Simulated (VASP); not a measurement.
# SbRh (zincblende type (invented)) (F-43m) in VASP: further runs

The runs below take SbRh (zincblende type (invented)) through single point, relaxation of cell and atoms, with PBEsol.

Program: VASP 6.6.1. These are calculated values, not measurements. Logs are shortened: lines on timing, memory, paths and dates and some standing lists are left out, and cuts for length are marked.

## 1. The cell of the first run

The structure is cubic, space group F-43m (No. 216). Conventional cell: a = 5.821 Å, b = 5.821 Å, c = 5.821 Å, α = 90.00°, β = 90.00°, γ = 90.00°. Within 3.3 Å of Rh (site symmetry -43m) lie 4 Sb at 2.52 Å. Within 3.3 Å of Sb (site symmetry -43m) lie 4 Rh at 2.52 Å.

## 2. Single point, PBEsol

Contents of INCAR:

```
SYSTEM = SbRh
PREC = Accurate ; ENCUT = 520
EDIFF = 1E-6 ; ISMEAR = 0
SIGMA = 0.1 ; LREAL = .False.
LASPH = .True. ; NELM = 60
ALGO = Normal ; ISIF = 2
LWAVE = .False. ; LCHARG = .False.
GGA = PS ; NBANDS = 17
```

Contents of KPOINTS:

```
regular mesh
0
Gamma
  6 6 6
  0 0 0
```

Contents of POSCAR:

```
SbRh
1.0
    0.0000000000      2.9105142518      2.9105142518
    2.9105142518      0.0000000000      2.9105142518
    2.9105142518      2.9105142518      0.0000000000
Rh Sb
1 1
Direct
    0.0000000000      0.0000000000      0.0000000000
    0.7500000000      0.7500000000      0.7500000000
```

Potentials or basis: VASP PAW PBE potentials, release 64 (Rh_pv, Sb).

The run is started by

```console
cat potpaw_PBE.64/Rh_pv/POTCAR potpaw_PBE.64/Sb/POTCAR > POTCAR
mpirun -np 1 vasp_std > vasp.out
```

OUTCAR:

```text
SYSTEM = SbRh
   PREC = Accurate
   ENCUT = 520
   EDIFF = 1E-6
   ISMEAR = 0
   LREAL = .False.
   LASPH = .True.
   NELM = 60
   ISIF = 2
   GGA = PS

 ion  position               nearest neighbor table
   1  0.000  0.000  0.000-   2 2.52   2 2.52   2 2.52   2 2.52
   2  0.750  0.750  0.750-   1 2.52   1 2.52   1 2.52   1 2.52

  LATTYP: Found a face centered cubic cell.
 ALAT       =     5.8210285036

  Lattice vectors:

 A1 = (   0.0000000000,   2.9105142518,   2.9105142518)
 A2 = (   2.9105142518,   0.0000000000,   2.9105142518)
 A3 = (   2.9105142518,   2.9105142518,   0.0000000000)

Analysis of symmetry for initial positions (statically):
=====================================================================
 Subroutine PRICEL returns:
 Original cell was already a primitive cell.

 Routine SETGRP: Setting up the symmetry group for a
 face centered cubic supercell.

 Subroutine GETGRP returns: Found 24 space group operations
 (whereof 24 operations were pure point group operations)
 out of a pool of 48 trial point group operations.

The static configuration has the point symmetry T_d .

Analysis of symmetry for dynamics (positions and initial velocities):
=====================================================================
 Subroutine PRICEL returns:
 Original cell was already a primitive cell.

 Routine SETGRP: Setting up the symmetry group for a
 face centered cubic supercell.

 Subroutine GETGRP returns: Found 24 space group operations
 (whereof 24 operations were pure point group operations)
 out of a pool of 48 trial point group operations.

The dynamic configuration has the point symmetry T_d .

 Subroutine INISYM returns: Found 24 space group operations
 (whereof 24 operations are pure point group operations),
 and found     1 'primitive' translations

----------------------------------------------------------------------------------------

                                     Primitive cell

  volume of cell :      49.3105

  direct lattice vectors                    reciprocal lattice vectors
     0.000000000  2.910514252  2.910514252    -0.171790947  0.171790947  0.171790947
     2.910514252  0.000000000  2.910514252     0.171790947 -0.171790947  0.171790947
     2.910514252  2.910514252  0.000000000     0.171790947  0.171790947 -0.171790947

  length of vectors
     4.116088728  4.116088728  4.116088728     0.297550649  0.297550649  0.297550649

  position of ions in fractional coordinates (direct lattice)
     0.000000000  0.000000000  0.000000000
     0.750000000  0.750000000  0.750000000

  ion indices of the primitive-cell ions
   primitive index   ion index
                 1           1
                 2           2

----------------------------------------------------------------------------------------

 KPOINTS: regular mesh

Automatic generation of k-mesh.
 Grid dimensions read from file:
 generate k-points for:    6    6    6

 Generating k-lattice:

  Cartesian coordinates                     Fractional coordinates (reciprocal lattice)
    -0.028631825  0.028631825  0.028631825     0.166666667  0.000000000  0.000000000
     0.028631825 -0.028631825  0.028631825     0.000000000  0.166666667  0.000000000
     0.028631825  0.028631825 -0.028631825     0.000000000  0.000000000  0.166666667

  Length of vectors
     0.049591775  0.049591775  0.049591775

  Shift w.r.t. Gamma in fractional coordinates (k-lattice)
     0.000000000  0.000000000  0.000000000

 Subroutine IBZKPT returns following result:
 ===========================================

 Found     16 irreducible k-points:

 Following reciprocal coordinates:
            Coordinates               Weight
  0.000000  0.000000  0.000000      1.000000
  0.166667  0.000000  0.000000      8.000000
  0.333333  0.000000  0.000000      8.000000
  0.500000  0.000000  0.000000      4.000000
  0.166667  0.166667  0.000000      6.000000
  0.333333  0.166667  0.000000     24.000000
[... 8 lines left out ...]
 -0.333333  0.333333  0.166667     24.000000
 -0.333333  0.500000  0.166667     12.000000
   k-points           NKPTS =     16   k-points in BZ     NKDIM =     16   number of bands    NBANDS=     17
   number of dos      NEDOS =    301   number of ions     NIONS =      2
   total plane-waves  NPLWV =  32768
   dimension x,y,z NGX =    32 NGY =   32 NGZ =   32
   dimension x,y,z NGXF=    64 NGYF=   64 NGZF=   64
   ions per type =               1   1
   NGX,Y,Z   is equivalent  to a cutoff of  12.92, 12.92, 12.92 a.u.
   NGXF,Y,Z  is equivalent  to a cutoff of  25.85, 25.85, 25.85 a.u.
 SYSTEM =  SbRh
   PREC   = accura    normal or accurate (medium, high low for compatibility)
   ISTART =      0    job   : 0-new  1-cont  2-samecut
   ICHARG =      2    charge: 1-file 2-atom 10-const
   ISPIN  =      1    spin polarized calculation?
   LNONCOLLINEAR =      F non collinear calculations
   LSORBIT =      F    spin-orbit coupling
   LASPH  =      T    aspherical Exc in radial PAW
   ENCUT  =  520.0 eV  38.22 Ry    6.18 a.u.   7.65  7.65  7.65*2*pi/ulx,y,z
   NELM   =     60;   NELMIN=  2; NELMDL= -5     # of ELM steps
   EDIFF  = 0.1E-05   stopping-criterion for ELM
   LREAL  =      F    real-space projection
   EDIFFG = 0.1E-04   stopping-criterion for IOM
   NSW    =      0    number of steps for IOM
   IBRION =     -1    ionic relax: 0-MD 1-quasi-New 2-CG
   NFREE  =      0    steps in history (QN), initial steepest desc. (CG)
   ISIF   =      2    stress and relaxation
   ISYM   =      2    0-nonsym 1-usesym 2-fastsym
   POTIM  = 0.5000    time-step for ionic-motion
   TEBEG  =    0.0;   TEEND  =   0.0 temperature during run
   PSTRESS=    0.0 pullay stress
   NELECT =      20.0000    total number of electrons
   NUPDOWN=      -1.0000    fix difference up-down
   EMIN   =  10.00;   EMAX   =-10.00  energy-range for DOS
   EFERMI =   0.00;   METHOD = LEGACY
   ISMEAR =     0;   SIGMA  =   0.10  broadening in eV -4-tet -1-fermi 0-gaus
   EFERMI_NEDOS =   21; number of points for ismear=-14 and -15
   IALGO  =     38    algorithm
   IMIX   =      4    mixing-type and parameters
     AMIX     =   0.40;   BMIX     =  1.00
     AMIX_MAG =   1.60;   BMIX_MAG =  1.00
  volume/ion in A,a.u.               =      24.66       166.38
  Fermi-wavevector in a.u.,A,eV,Ry     =   1.211821  2.290009 19.980290  1.468510
  Thomas-Fermi vector in A             =   2.347324
   LORBIT       =      0    0 simple, 1 ext, 2 COOP (PROOUT), +10 PAW based schemes
   GGA     = PS    functional components
   LHFCALC =     F    Hartree Fock is set to
   AEXX    =    0.0000 exact exchange contribution
   IVDW    =     0    specifies the selected vdW correction
   LEPSILON=     F    determine dielectric tensor
   LRPA    =     F    only Hartree local field effects (RPA)
 non-spin polarized calculation
 Gauss-broadening in eV      SIGMA  =   0.10
  energy-cutoff  :      520.00
  volume of cell :       49.31
 maximum number of plane-waves:      1363
 NGX is ok and might be reduce to    32
   NGX = 15   NGY = 15   NGZ = 15

 number of electron      20.0000005 magnetization

 Free energy of the ion-electron system (eV)
  ---------------------------------------------------
  ext. energy  EPLUGINS =         0.00000000
  ---------------------------------------------------
  free energy    TOTEN  =       -12.53981203 eV

  energy without entropy =      -12.53498948  energy(sigma->0) =      -12.53740075

 E-fermi :   6.6802     XC(G=0): -10.3864

 val. band max:        6.5265276384   @ k =  -0.3333   0.3333   0.1667
 cond. band min:       6.7738101934   @ k =   0.5000   0.3333   0.1667
 fundamental gap:      0.2472825550
 Fermi energy:         6.6801585313

 k-point     1 :       0.0000    0.0000    0.0000
  band No.  band energies     occupation
      1     -39.4153      2.00000
      2     -39.4153      2.00000
      3     -39.4153      2.00000
      4      -4.2230      2.00000
      5       2.8457      2.00000
      6       2.8457      2.00000
[... 9 lines left out ...]
     16      13.5400      0.00000
     17      16.8189      0.00000

 k-point     2 :       0.1667    0.0000    0.0000
  band No.  band energies     occupation
      1     -39.4179      2.00000
      2     -39.4157      2.00000
      3     -39.4157      2.00000
      4      -3.9597      2.00000
      5       2.6548      2.00000
      6       2.9416      2.00000
[... 9 lines left out ...]
     16      14.1763      0.00000
     17      17.1887      0.00000

 k-point     3 :       0.3333    0.0000    0.0000
  band No.  band energies     occupation
      1     -39.4232      2.00000
      2     -39.4166      2.00000
      3     -39.4166      2.00000
      4      -3.3448      2.00000
      5       2.3652      2.00000
      6       3.0931      2.00000
[... 9 lines left out ...]
     16      15.2601      0.00000
     17      17.7041      0.00000

 k-point     4 :       0.5000    0.0000    0.0000
  band No.  band energies     occupation
      1     -39.4258      2.00000
      2     -39.4170      2.00000
      3     -39.4170      2.00000
      4      -2.9735      2.00000
      5       2.2942      2.00000
      6       3.1378      2.00000
[... 9 lines left out ...]
     16      15.5425      0.00000
     17      19.4743      0.00000
[... 183 lines left out ...]
      1     -39.4241      2.00000
      2     -39.4192      2.00000
      3     -39.4178      2.00000
      4      -2.9035      2.00000
      5       2.3064      2.00000
      6       3.1180      2.00000
[... 9 lines left out ...]
     16      17.6573      0.00000
     17      18.0189      0.00000

 k-point    15 :      -0.3333    0.3333    0.1667
  band No.  band energies     occupation
      1     -39.4251      2.00000
      2     -39.4200      2.00000
      3     -39.4184      2.00000
      4      -2.6468      2.00000
      5       2.5813      2.00000
      6       2.9464      2.00000
[... 9 lines left out ...]
     16      16.5875      0.00000
     17      18.6197      0.00000

 k-point    16 :      -0.3333    0.5000    0.1667
  band No.  band energies     occupation
      1     -39.4254      2.00000
      2     -39.4199      2.00000
      3     -39.4193      2.00000
      4      -2.5251      2.00000
      5       2.2072      2.00000
      6       3.4532      2.00000
[... 9 lines left out ...]
     16      17.0105      0.00000
     17      20.8072      0.00000

------------------------ aborting loop because EDIFF is reached ----------------------------------------

  FORCE on cell =-STRESS in cart. coord.  units (eV):
  Direction    XX          YY          ZZ          XY          YZ          ZX
  --------------------------------------------------------------------------------------
  -------------------------------------------------------------------------------------
  Total       -0.0542211     -0.0542211     -0.0542211      0.0000000      0.0000000      0.0000000
  in kB       -1.7617325     -1.7617325     -1.7617325      0.0000000      0.0000000      0.0000000
  external PRESSURE =      -1.7617325 kB  Pullay stress =       0.0000000 kB

 VOLUME and BASIS-vectors are now :
 -----------------------------------------------------------------------------
  energy-cutoff  :      520.00
  volume of cell :       49.31
      direct lattice vectors                 reciprocal lattice vectors
     0.000000000  2.910514252  2.910514252    -0.171790947  0.171790947  0.171790947
     2.910514252  0.000000000  2.910514252     0.171790947 -0.171790947  0.171790947
     2.910514252  2.910514252  0.000000000     0.171790947  0.171790947 -0.171790947

 POSITION                                       TOTAL-FORCE (eV/Angst)
 -----------------------------------------------------------------------------------
      0.00000      0.00000      0.00000         0.000000      0.000000     -0.000000
      4.36577      4.36577      4.36577        -0.000000     -0.000000      0.000000
 -----------------------------------------------------------------------------------
    total drift:                                0.000000      0.000000      0.000000

  FREE ENERGIE OF THE ION-ELECTRON SYSTEM (eV)
  ---------------------------------------------------
  free  energy   TOTEN  =       -12.5398120337 eV

  energy  without entropy=      -12.5349894755  energy(sigma->0) =      -12.53740075
```

Run time: 11 s. Hardware: 1 thread of Intel Xeon Platinum 8375C at 2.90GHz (Ice Lake), shared host; peak memory 0.17 GiB.

What came out:

* Free energy: -12.5398 eV
* Pressure: -0.2 GPa
* Band gap on the k mesh: zero (bands 10 and 11 overlap by 5.21 eV)

Levels at points of the mesh, in eV from the Fermi level:
| k point | band 6 | band 7 | band 8 | band 9 | band 10 | band 11 | band 12 | band 13 | band 14 | band 15 |
| --- | --- | --- | --- | --- | --- | --- | --- | --- | --- | --- |
| (0.00, 0.00, 0.00) | -3.83 | -3.83 | -2.05 | -2.05 | 4.51 | 4.64 | 4.64 | 4.64 | 6.86 | 6.86 |
| (0.50, 0.00, 0.00) | -3.54 | -3.54 | -1.95 | -1.95 | -1.60 | 2.45 | 2.45 | 5.03 | 7.85 | 7.85 |
| (0.50, 0.50, 0.00) | -2.71 | -2.71 | -2.12 | -1.85 | -1.12 | -0.19 | -0.19 | 5.06 | 5.46 | 12.29 |

Caveat: the PAW data sets were made with another functional, which shifts forces and pressure a little; spin-orbit coupling is left out, which moves the levels of the heavy elements.

[end of part 1 of 2]
